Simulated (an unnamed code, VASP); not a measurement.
**TePdSe: VASP beside the unnamed code**

```
Pd Se Te
1.0
     3.68401    0.00000    0.00000
    -1.84201    3.19045    0.00000
     0.00000    0.00000   23.62963
Pd Se Te
2 2 2
Direct
  0.00000 0.00000 0.26019
  0.66667 0.83333 0.53039
  0.33333 0.66667 0.32014
  0.33333 0.16667 0.59034
  0.33333 0.66667 0.19044
  0.33333 0.16667 0.46064
```

Alike in both runs: task single point; functional PBE; dispersion D3(BJ); k mesh 9 × 9 × 1; occupations gaussian, width 0.1 eV; no spin polarisation.

|  | VASP | unnamed code |
| --- | --- | --- |
| version | VASP 6.6.1 | unnamed code |
| potentials or method | VASP PAW PBE potentials, release 64 (Pd, Se, Te) | scalar-relativistic, plane waves, PAW |
| plane-wave cutoff (eV) | 520 | 420 |
| valence electrons in the cell | 44 | 100 |

|  | VASP | unnamed code | unnamed code less VASP |
| --- | --- | --- | --- |
| gap on the k mesh at the Fermi level (eV) | none | none | - |
| rms of the force components (eV/Å) | 0.138 | 0.139 | +0.0017 |
| work function, face that differs most (eV) | 5.01 | 5.01 | -0.004 |

A gap of «none» marks a metal or a gap that the smearing closes. The two sets of potentials don't hold the same shells in valence.

The runs have no spin-orbit coupling, so splittings on Te are missing.

Cost of the runs:

- unnamed code: 31 s of wall time on 1 thread of an Intel Xeon Platinum 8259CL (Skylake/Cascade Lake), started by `dft run input.yaml --threads 1 --pin off --max-ram 3072MiB --backend cpu --events-out ev --progress --plain --runs-dir out`.

Each time is that of a single run on a shared host, so it is rough. A run may also have computed things that aren't shown. The unnamed code was a development build. These times show the scale of the cost.
